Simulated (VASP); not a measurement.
# BIr (Pm-3m) in VASP: further runs

Aim: see how the results for BIr move with the level of theory and the settings. Levels: LDA+U, PBEsol, PBE. Tasks: single point.

Everything below comes from runs of VASP 6.6.1. Logs are shortened: lines on timing, memory, paths and dates and some standing lists are left out, and cuts for length are marked.

## Step 1: The cell of the first run

It takes space group Pm-3m (No. 221, cubic). The conventional cell has a = 2.700 Å, b = 2.700 Å, c = 2.700 Å, α = 90.00°, β = 90.00°, γ = 90.00°. Within 3.1 Å of B (site symmetry m-3m) lie 8 Ir at 2.34 Å and 6 B at 2.70 Å. Ir (site symmetry m-3m) has 8 B at 2.34 Å and 6 Ir at 2.70 Å within 3.1 Å.

## Step 2: Single point, LDA+U

Input file INCAR:

```
SYSTEM = BIr
ALGO     = Normal         ! electronic algorithm
EDIFF    = 1E-6           ! SCF threshold, eV
ENCUT    = 500            ! plane-wave cutoff, eV
GGA      = CA             ! functional
GGA_COMPAT= .FALSE.      
ISIF     = 2              ! what is computed and relaxed
ISMEAR   = -1             ! smearing method
LASPH    = .TRUE.         ! aspherical terms in the spheres
LCHARG   = .FALSE.        ! write CHGCAR
LDAU     = .TRUE.         ! DFT+U
LDAUJ    = 0 0          
LDAUL    = -1 2           ! shell
LDAUPRINT= 1            
LDAUTYPE = 2            
LDAUU    = 0 1            ! U, eV
LMAXMIX  = 4              ! l up to which the mixer works
LREAL    = .FALSE.        ! projectors in reciprocal space
LWAVE    = .FALSE.        ! write WAVECAR
NBANDS   = 13             ! bands
NELM     = 200            ! most SCF steps
PREC     = Accurate       ! precision mode
SIGMA    = 0.05           ! smearing width, eV
```

Input file KPOINTS:

```
k-points
0
G
  10 10 10
  0 0 0
```

Input file POSCAR:

```
BIr
1.0
    2.7000370076      0.0000000000      0.0000000000
    0.0000000000      2.7000370076      0.0000000000
    0.0000000000      0.0000000000      2.7000370076
B Ir
1 1
Direct
    0.5000000000      0.5000000000      0.5000000000
    0.0000000000      0.0000000000      0.0000000000
```

Potentials or basis: VASP PAW LDA potentials, release 64 (B, Ir).

Run with:

```console
cat potpaw_LDA.64/B/POTCAR potpaw_LDA.64/Ir/POTCAR > POTCAR
mpirun -np 1 vasp_std > vasp.out
```

OUTCAR:

```text
SYSTEM = BIr
   EDIFF = 1E-6
   ENCUT = 500
   GGA = CA
   ISIF = 2
   ISMEAR = -1
   LASPH = .TRUE.
   LREAL = .FALSE.
   NELM = 200
   PREC = Accurate

 ion  position               nearest neighbor table
   1  0.500  0.500  0.500-   2 2.34   2 2.34   2 2.34   2 2.34   2 2.34   2 2.34   2 2.34   2 2.34

   2  0.000  0.000  0.000-   1 2.34   1 2.34   1 2.34   1 2.34   1 2.34   1 2.34   1 2.34   1 2.34

  LATTYP: Found a simple cubic cell.
 ALAT       =     2.7000370076

  Lattice vectors:

 A1 = (   2.7000370076,   0.0000000000,   0.0000000000)
 A2 = (   0.0000000000,   2.7000370076,   0.0000000000)
 A3 = (   0.0000000000,   0.0000000000,   2.7000370076)

Analysis of symmetry for initial positions (statically):
=====================================================================
 Subroutine PRICEL returns:
 Original cell was already a primitive cell.

 Routine SETGRP: Setting up the symmetry group for a
 simple cubic supercell.

 Subroutine GETGRP returns: Found 48 space group operations
 (whereof 48 operations were pure point group operations)
 out of a pool of 48 trial point group operations.

The static configuration has the point symmetry O_h .

Analysis of symmetry for dynamics (positions and initial velocities):
=====================================================================
 Subroutine PRICEL returns:
 Original cell was already a primitive cell.

 Routine SETGRP: Setting up the symmetry group for a
 simple cubic supercell.

 Subroutine GETGRP returns: Found 48 space group operations
 (whereof 48 operations were pure point group operations)
 out of a pool of 48 trial point group operations.

The dynamic configuration has the point symmetry O_h .

 Subroutine INISYM returns: Found 48 space group operations
 (whereof 48 operations are pure point group operations),
 and found     1 'primitive' translations

----------------------------------------------------------------------------------------

                                     Primitive cell

  volume of cell :      19.6838

  direct lattice vectors                    reciprocal lattice vectors
     2.700037008  0.000000000  0.000000000     0.370365294  0.000000000  0.000000000
     0.000000000  2.700037008  0.000000000     0.000000000  0.370365294  0.000000000
     0.000000000  0.000000000  2.700037008     0.000000000  0.000000000  0.370365294

  length of vectors
     2.700037008  2.700037008  2.700037008     0.370365294  0.370365294  0.370365294

  position of ions in fractional coordinates (direct lattice)
     0.500000000  0.500000000  0.500000000
     0.000000000  0.000000000  0.000000000

  ion indices of the primitive-cell ions
   primitive index   ion index
                 1           1
                 2           2

----------------------------------------------------------------------------------------

 KPOINTS: k-points

Automatic generation of k-mesh.
 Grid dimensions read from file:
 generate k-points for:   10   10   10

 Generating k-lattice:

  Cartesian coordinates                     Fractional coordinates (reciprocal lattice)
     0.037036529  0.000000000  0.000000000     0.100000000  0.000000000  0.000000000
     0.000000000  0.037036529  0.000000000     0.000000000  0.100000000  0.000000000
     0.000000000  0.000000000  0.037036529     0.000000000  0.000000000  0.100000000

  Length of vectors
     0.037036529  0.037036529  0.037036529

  Shift w.r.t. Gamma in fractional coordinates (k-lattice)
     0.000000000  0.000000000  0.000000000

 Subroutine IBZKPT returns following result:
 ===========================================

 Found     56 irreducible k-points:

 Following reciprocal coordinates:
[... 37 lines left out ...]
   ICHARG =      2    charge: 1-file 2-atom 10-const
   ISPIN  =      1    spin polarized calculation?
   LNONCOLLINEAR =      F non collinear calculations
   LSORBIT =      F    spin-orbit coupling
   LASPH  =      T    aspherical Exc in radial PAW
   ENCUT  =  500.0 eV  36.75 Ry    6.06 a.u.   4.92  4.92  4.92*2*pi/ulx,y,z
[... 49 lines left out ...]
  o =  0.6841  v =  0.0000  0.0000 -0.0823 -0.0000  0.9966  0.0000  0.0000  0.0000  0.0000  0.0000      0.0000  0.0000  0.0000  0.0000  0.0000  0.0000  0.0000  0.0000  0.0000  0.0000
  o =  0.6841  v =  0.0000  0.0000  0.0000  0.0000  0.0000  0.0000  0.0000 -0.0823 -0.0000  0.9966      0.0000  0.0000  0.0000  0.0000  0.0000  0.0000  0.0000  0.0000  0.0000  0.0000
  o =  0.7811  v =  0.0000  0.0000  0.0000  0.0000  0.0000  1.0000  0.0000  0.0000  0.0000  0.0000      0.0000  0.0000  0.0000  0.0000  0.0000  0.0000  0.0000  0.0000  0.0000  0.0000
  o =  0.7811  v =  1.0000  0.0000  0.0000  0.0000  0.0000  0.0000  0.0000  0.0000  0.0000  0.0000      0.0000  0.0000  0.0000  0.0000  0.0000  0.0000  0.0000  0.0000  0.0000  0.0000
  o =  0.7811  v =  0.0000  0.0000  0.0000  0.0000  0.0000  0.0000  0.9982  0.0000  0.0592 -0.0000      0.0000  0.0000  0.0000  0.0000  0.0000  0.0000  0.0000  0.0000  0.0000  0.0000
  o =  0.7811  v =  0.0000  0.9982  0.0000  0.0592 -0.0000  0.0000  0.0000  0.0000  0.0000  0.0000      0.0000  0.0000  0.0000  0.0000  0.0000  0.0000  0.0000  0.0000  0.0000  0.0000
  o =  0.7811  v =  0.0000  0.0592  0.0000 -0.9982 -0.0000  0.0000  0.0000  0.0000  0.0000  0.0000      0.0000  0.0000  0.0000  0.0000  0.0000  0.0000  0.0000  0.0000  0.0000  0.0000
  o =  0.7811  v =  0.0000  0.0000  0.0000  0.0000  0.0000  0.0000  0.0592  0.0000 -0.9982 -0.0000      0.0000  0.0000  0.0000  0.0000  0.0000  0.0000  0.0000  0.0000  0.0000  0.0000

 number of electron      11.9999998 magnetization

 Free energy of the ion-electron system (eV)
  ---------------------------------------------------
  ext. energy  EPLUGINS =         0.00000000
  ---------------------------------------------------
  free energy    TOTEN  =       -16.58493930 eV

  energy without entropy =      -16.58166499  energy(sigma->0) =      -16.58330214

 E-fermi :  11.1799     XC(G=0): -13.9040

 val. band max:       11.1521212372   @ k =   0.4000   0.4000   0.3000
 cond. band min:      11.1950056249   @ k =   0.3000   0.0000   0.0000
 fundamental gap:      0.0428843877
 Fermi energy:        11.1799012235

 k-point     1 :       0.0000    0.0000    0.0000
  band No.  band energies     occupation
      1      -3.4336      2.00000
      2       3.8083      2.00000
      3       3.8083      2.00000
      4       9.7862      2.00000
      5       9.7862      2.00000
      6       9.7862      2.00000
      7      12.6531      0.00000
      8      12.6531      0.00000
      9      12.6531      0.00000
     10      21.9666      0.00000
     11      27.1395      0.00000
     12      27.1395      0.00000
     13      34.1699      0.00000
[... 354 lines left out ...]
  band No.  band energies     occupation
      1      -1.0711      2.00000
      2       3.9231      2.00000
      3       4.5838      2.00000
      4       6.6296      2.00000
      5       7.0183      2.00000
      6       9.2358      2.00000
      7      11.8356      0.00000
      8      15.8802      0.00000
      9      16.3294      0.00000
     10      22.2931      0.00000
     11      23.8158      0.00000
     12      27.6215      0.00000
     13      28.4104      0.00000

 [... further k-points ...]
[... 5 lines left out ...]
  --------------------------------------------------------------------------------------
  -------------------------------------------------------------------------------------
  Total       -0.0933727     -0.0933727     -0.0933727      0.0000000      0.0000000     -0.0000000
  in kB       -7.6001359     -7.6001359     -7.6001359      0.0000000      0.0000000     -0.0000000
  external PRESSURE =      -7.6001359 kB  Pullay stress =       0.0000000 kB

 VOLUME and BASIS-vectors are now :
 -----------------------------------------------------------------------------
  energy-cutoff  :      500.00
  volume of cell :       19.68
      direct lattice vectors                 reciprocal lattice vectors
     2.700037008  0.000000000  0.000000000     0.370365294  0.000000000  0.000000000
     0.000000000  2.700037008  0.000000000     0.000000000  0.370365294  0.000000000
     0.000000000  0.000000000  2.700037008     0.000000000  0.000000000  0.370365294

 POSITION                                       TOTAL-FORCE (eV/Angst)
 -----------------------------------------------------------------------------------
      1.35002      1.35002      1.35002         0.000000      0.000000      0.000000
      0.00000      0.00000      0.00000         0.000000      0.000000      0.000000
 -----------------------------------------------------------------------------------
    total drift:                                0.000000      0.000000      0.000000

  FREE ENERGIE OF THE ION-ELECTRON SYSTEM (eV)
  ---------------------------------------------------
  free  energy   TOTEN  =       -16.5849392967 eV

  energy  without entropy=      -16.5816649923  energy(sigma->0) =      -16.58330214
```

Wall time 8.3 s (1 thread of Intel Xeon (Emerald Rapids), shared host); peak memory 0.13 GiB.

Results:

```
Free energy            : -16.5849 eV
Pressure               : -0.8 GPa
Band gap on the k mesh : zero (bands 6 and 7 overlap by 0.90 eV)
```

Levels at points of the mesh, in eV from the Fermi level:
| k point | band 2 | band 3 | band 4 | band 5 | band 6 | band 7 | band 8 | band 9 | band 10 | band 11 |
| --- | --- | --- | --- | --- | --- | --- | --- | --- | --- | --- |
| (0.00, 0.00, 0.00) | -7.37 | -7.37 | -1.39 | -1.39 | -1.39 | 1.47 | 1.47 | 1.47 | 10.79 | 15.96 |
| (0.50, 0.00, 0.00) | -9.18 | -6.53 | -5.03 | -5.03 | -1.07 | 1.10 | 7.22 | 7.22 | 9.81 | 12.57 |
| (0.50, 0.50, 0.00) | -6.54 | -4.69 | -4.69 | -3.45 | -3.45 | 0.71 | 3.60 | 4.23 | 5.98 | 14.41 |
| (0.50, 0.50, 0.50) | -9.28 | -9.28 | -2.89 | 0.87 | 0.87 | 5.45 | 5.45 | 5.45 | 6.92 | 6.92 |

Eigenvalues of the final occupation matrices:
```tsv
site	spin	trace	eigenvalues
site 2 d	1	3.71	0.68 0.68 0.78 0.78 0.78
site 2 d	2	3.71	0.68 0.68 0.78 0.78 0.78
```

Caveat: spin-orbit coupling is left out, which moves the levels of the heavy elements; U without spin polarisation on a metal has little footing; the U is typed as a test and isn't derived for this compound.

## Step 3: Single point, PBEsol

This run uses another cell than the first one, of 9.87 Å³/atom.

Input file INCAR:

```
PREC = Accurate ; ENCUT = 560
EDIFF = 1E-6 ; ISMEAR = -1
SIGMA = 0.05 ; LREAL = F
LASPH = T ; NELM = 120
ALGO = Normal ; ISIF = 2
LWAVE = F ; LCHARG = F
GGA = PS ; NBANDS = 17
GGA_COMPAT = F
```

Input file KPOINTS:

```
Automatic mesh
0
Gamma
  10 10 10
```

Input file POSCAR:

```
BIr
1.0
    2.7022111417      0.0000000000      0.0000000000
    0.0000000000      2.7022111417      0.0000000000
    0.0000000000      0.0000000000      2.7022111417
B Ir
1 1
Direct
    0.5000000000      0.5000000000      0.5000000000
    0.0000000000      0.0000000000      0.0000000000
```

Potentials or basis: VASP PAW PBE potentials, release 64 (B, Ir_sv_GW).

Run with:

```console
cat potpaw_PBE.64/B/POTCAR potpaw_PBE.64/Ir_sv_GW/POTCAR > POTCAR
mpirun -np 1 vasp_std > vasp.out
```

It took 17 s on 1 thread of AMD EPYC 7R13 (Zen 3), shared host; peak memory 0.13 GiB.

The run converged. Its results:

```yaml
Free_energy: -17.2553 eV
Pressure: 3.9 GPa
Band_gap_on_the_k_mesh: zero (bands 10 and 11 overlap by 0.99 eV)
```

Levels at points of the mesh, in eV from the Fermi level:
| k point | band 6 | band 7 | band 8 | band 9 | band 10 | band 11 | band 12 | band 13 | band 14 | band 15 |
| --- | --- | --- | --- | --- | --- | --- | --- | --- | --- | --- |
| (0.00, 0.00, 0.00) | -7.26 | -7.26 | -1.21 | -1.21 | -1.21 | 1.49 | 1.49 | 1.49 | 10.70 | 15.86 |
| (0.50, 0.00, 0.00) | -9.27 | -6.41 | -4.85 | -4.85 | -0.88 | 1.17 | 7.42 | 7.42 | 9.37 | 12.26 |
| (0.50, 0.50, 0.00) | -6.48 | -4.74 | -4.74 | -3.27 | -3.27 | 0.79 | 3.66 | 4.29 | 5.91 | 14.06 |
| (0.50, 0.50, 0.50) | -9.13 | -9.13 | -3.01 | 0.96 | 0.96 | 5.28 | 5.28 | 5.28 | 7.09 | 7.09 |

Caveat: the cell stands under pressure; the PAW data sets were made with another functional, which shifts forces and pressure a little; spin-orbit coupling is left out, which moves the levels of the heavy elements.

## Step 4: Single point, PBEsol

This run uses another cell than the first one, of 9.33 Å³/atom.

Input file INCAR:

```
PREC = Accurate
ENCUT = 560
EDIFF = 1E-6
ISMEAR = -1
SIGMA = 0.05
LREAL = F
LASPH = T
NELM = 120
ALGO = Normal
ISIF = 2
LWAVE = F
LCHARG = F
GGA = PS
NBANDS = 17
GGA_COMPAT = F
```

Input file KPOINTS:

```
regular mesh
0
Gamma
  10 10 10
```

Input file POSCAR:

```
BIr
1.0
    2.6519569195      0.0000000000      0.0000000000
    0.0000000000      2.6519569195      0.0000000000
    0.0000000000      0.0000000000      2.6519569195
B Ir
1 1
Direct
    0.5000000000      0.5000000000      0.5000000000
    0.0000000000      0.0000000000      0.0000000000
```

Run with:

```console
cat potpaw_PBE.64/B/POTCAR potpaw_PBE.64/Ir_sv_GW/POTCAR > POTCAR
mpirun -np 1 vasp_std > vasp.out
```

Run time: 12 s. Hardware: 1 thread of AMD EPYC 7R13 (Zen 3), shared host; peak memory 0.11 GiB.

The run converged. Its results:

```
Free energy            : -17.1411 eV
Pressure               : 28.8 GPa
Band gap on the k mesh : zero (bands 10 and 11 overlap by 1.11 eV)
```

Levels at points of the mesh, in eV from the Fermi level:
```
           k point  band 7  band 8  band 9  band 10  band 11  band 12  band 13  band 14
(0.00, 0.00, 0.00)   -7.87   -1.29   -1.29    -1.29     1.38     1.38     1.38    11.56
(0.50, 0.00, 0.00)   -6.96   -5.26   -5.26    -0.93     1.28     7.75     7.75     9.15
(0.50, 0.50, 0.00)   -5.08   -5.08   -3.56    -3.56     0.90     3.60     4.75     6.39
(0.50, 0.50, 0.50)   -9.84   -3.08    1.09     1.09     5.44     5.44     5.44     7.50
```

Caveat: the cell stands under pressure; the PAW data sets were made with another functional, which shifts forces and pressure a little; spin-orbit coupling is left out, which moves the levels of the heavy elements.

## Step 5: Single point, PBE

This run uses another cell than the first one, of 10.24 Å³/atom.

Input file INCAR:

```
SYSTEM = BIr
PREC     = Accurate       ! precision mode
ENCUT    = 500            ! plane-wave cutoff, eV
EDIFF    = 1E-6           ! SCF threshold, eV
ISMEAR   = 1              ! smearing method
SIGMA    = 0.05           ! smearing width, eV
LREAL    = .FALSE.        ! projectors in reciprocal space
LASPH    = .TRUE.         ! aspherical terms in the spheres
NELM     = 120            ! most SCF steps
ALGO     = Normal         ! electronic algorithm
ISIF     = 2              ! what is computed and relaxed
LWAVE    = .FALSE.        ! write WAVECAR
LCHARG   = .TRUE.         ! write CHGCAR
GGA      = PE             ! functional
LELF     = .TRUE.         ! ELF
LVHAR    = .TRUE.       
NBANDS   = 13             ! bands
GGA_COMPAT= .FALSE.
```

Input file KPOINTS:

```
Automatic mesh
0
G
  8 8 8
  0 0 0
```

Input file POSCAR:

```
BIr
1.0
    2.7359300000      0.0000000000      0.0000000000
    0.0000000000      2.7359300000      0.0000000000
    0.0000000000      0.0000000000      2.7359300000
B Ir
1 1
Direct
    0.5000000000      0.5000000000      0.5000000000
    0.0000000000      0.0000000000      0.0000000000
```

Potentials or basis: VASP PAW PBE potentials, release 64 (B, Ir).

Run with:

```console
cat potpaw_PBE.64/B/POTCAR potpaw_PBE.64/Ir/POTCAR > POTCAR
mpirun -np 1 vasp_std > vasp.out
```

It took 4.8 s on 1 thread of Intel Xeon 8481C, shared host; peak memory 0.13 GiB.

Results (log left out):

```
Free energy            : -15.2566 eV
Pressure               : 0.4 GPa
Band gap on the k mesh : zero (bands 6 and 7 overlap by 1.03 eV)
```

Levels at points of the mesh, in eV from the Fermi level:
```tsv
k point	band 3	band 4	band 5	band 6	band 7	band 8	band 9	band 10
(0.00, 0.00, 0.00)	-6.95	-1.28	-1.28	-1.28	1.53	1.53	1.53	10.09
(0.50, 0.00, 0.00)	-6.15	-4.68	-4.68	-0.97	0.99	7.09	7.09	9.75
(0.50, 0.50, 0.00)	-4.56	-4.56	-3.20	-3.20	0.61	3.68	3.85	5.56
(0.50, 0.50, 0.50)	-8.75	-3.04	0.76	0.76	5.17	5.17	5.17	6.70
```

Caveat: spin-orbit coupling is left out, which moves the levels of the heavy elements.

## Step 6: Single point, PBE

This run uses another cell than the first one, of 10.24 Å³/atom.

Input file INCAR:

```
PREC = Accurate
ENCUT = 500
EDIFF = 1E-6
ISMEAR = 1
SIGMA = 0.05
LREAL = F
LASPH = T
NELM = 120
ALGO = Normal
ISIF = 2
LWAVE = F
LCHARG = F
GGA = PE
NBANDS = 13
GGA_COMPAT = F
```

Input file KPOINTS:

```
Automatic mesh
0
Gamma
  8 8 8
```

POSCAR is that of step 5.

Potentials or basis: VASP PAW PBE potentials, release 64 (B, Ir).

Run with:

```console
cat potpaw_PBE.64/B/POTCAR potpaw_PBE.64/Ir/POTCAR > POTCAR
mpirun -np 1 vasp_std > vasp.out
```

Run time: 5.5 s. Hardware: 1 thread of Intel Xeon 8481C, shared host; peak memory 0.13 GiB.

It converged, with:

- Free energy: -15.2566 eV
- Pressure: 0.4 GPa
- Band gap on the k mesh: zero (bands 6 and 7 overlap by 1.03 eV)

Levels at points of the mesh, in eV from the Fermi level:
```csv
k point,band 3,band 4,band 5,band 6,band 7,band 8,band 9,band 10
"(0.00, 0.00, 0.00)",-6.95,-1.28,-1.28,-1.28,1.53,1.53,1.53,10.09
"(0.50, 0.00, 0.00)",-6.15,-4.68,-4.68,-0.97,0.99,7.09,7.09,9.75
"(0.50, 0.50, 0.00)",-4.56,-4.56,-3.20,-3.20,0.61,3.68,3.85,5.56
"(0.50, 0.50, 0.50)",-8.75,-3.04,0.76,0.76,5.17,5.17,5.17,6.70
```

Caveat: spin-orbit coupling is left out, which moves the levels of the heavy elements.

## Step 7: Summary

```csv
level,potentials or basis,U,cell,k mesh,cutoff (eV),smearing,gap on the mesh (eV),pressure (GPa)
LDA+U,"VASP PAW LDA potentials, release 64 (B, Ir)",Ir d U = 1.0 eV,"a = 2.700 Å, 2 atoms",10 × 10 × 10,500,fermi-dirac 0.05 eV,none,-0.8
PBEsol,"VASP PAW PBE potentials, release 64 (B, Ir_sv_GW)",-,"a = 2.702 Å, 2 atoms",10 × 10 × 10,560,fermi-dirac 0.05 eV,none,3.9
PBEsol,"VASP PAW PBE potentials, release 64 (B, Ir_sv_GW)",-,"a = 2.652 Å, 2 atoms",10 × 10 × 10,560,fermi-dirac 0.05 eV,none,28.8
PBE,"VASP PAW PBE potentials, release 64 (B, Ir)",-,"a = 2.736 Å, 2 atoms",8 × 8 × 8,500,methfessel-paxton 0.05 eV,none,0.4
```

Alike in all rows: task single point; no spin polarisation.

Caveats: spin-orbit coupling is left out, which moves the levels of the heavy elements; the cell stands under pressure (at least some runs); the PAW data sets were made with another functional, which shifts forces and pressure a little (at least some runs); U without spin polarisation on a metal has little footing (at least some runs); the U is typed as a test and isn't derived for this compound (at least some runs).

Total energies depend on the potentials used, so only differences within one code and one set of settings carry meaning.

The gap in the log of VASP goes by the Fermi energy; the results here count the filled bands.